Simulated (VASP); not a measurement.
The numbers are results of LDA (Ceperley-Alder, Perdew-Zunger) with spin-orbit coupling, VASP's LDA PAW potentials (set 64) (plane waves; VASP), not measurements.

Input for VASP

### KPOINTS
```
Regular mesh
0
Gamma
  5 5 5
0 0 0
```

**POSCAR**
```
HfPbO3
1
    4.0746781124     0.0000000000     0.0000000000
    0.0000000000     4.0746781124     0.0000000000
    0.0000000000     0.0000000000     4.0746781124
Hf Pb O
1 1 3
Direct
  0.5000000000   0.5000000000   0.5000000000
  0.0000000000   0.0000000000   0.0000000000
  0.0000000000   0.5000000000   0.5000000000
  0.5000000000   0.0000000000   0.5000000000
  0.5000000000   0.5000000000   0.0000000000
```

**KPOINTS_OPT**
```
k-points along high-symmetry lines
8
Line-mode
Reciprocal
  0.000000   0.000000   0.000000 ! GAMMA
  0.000000   0.500000   0.000000 ! X

  0.000000   0.500000   0.000000 ! X
  0.500000   0.500000   0.000000 ! M

  0.500000   0.500000   0.000000 ! M
  0.000000   0.000000   0.000000 ! GAMMA

  0.000000   0.000000   0.000000 ! GAMMA
  0.500000   0.500000   0.500000 ! R

  0.500000   0.500000   0.500000 ! R
  0.000000   0.500000   0.000000 ! X

  0.500000   0.500000   0.500000 ! R
  0.500000   0.500000   0.000000 ! M
```

### INCAR
```
SYSTEM=HfPbO3
PREC=Accurate; ENCUT=520; LREAL=.FALSE.
LASPH=.TRUE.
EDIFF=1E-6; NELM=100; ALGO=Normal
LMAXMIX=6
ISMEAR=0; SIGMA=0.05
GGA_COMPAT=.FALSE.
MAGMOM=0 0 0 0 0 0 0 0 0 0 0 0 0 0 0
LSORBIT=.TRUE.
LWAVE=.FALSE.; LCHARG=.FALSE.
```

POTCAR, in this order: Hf_pv Pb_d O (LDA.64 set). Program: vasp_ncl.

Question: What does the run give for the energy per atom (σ→0), band gap (over mesh and band path)?

Answer: 
* **energy per atom (σ→0)**: -889.4 kJ/mol of atoms
* **band gap (over mesh and band path)**: 2.11 eV

OSZICAR:
```
...
DAV:  13    -0.460922552572E+02    0.94941E-06   -0.18772E-05  1384   0.596E-02    0.119E-02
DAV:  14    -0.460922552437E+02    0.13511E-07   -0.37714E-06  1244   0.220E-02
   1 F= -.46092255E+02 E0= -.46092255E+02  d E =-.497810E-16  mag=     0.0000     0.0000     0.0000
       N       E                     dE             ncg
       N       E                     dE             ncg
       N       E                     dE             ncg
       N       E                     dE             ncg
       N       E                     dE             ncg
```

The structure comes from a computed database's HfPbO3 entry (Pm-3m); how it stands against other phases isn't given here. It was relaxed first, which changed the volume by -6 %.
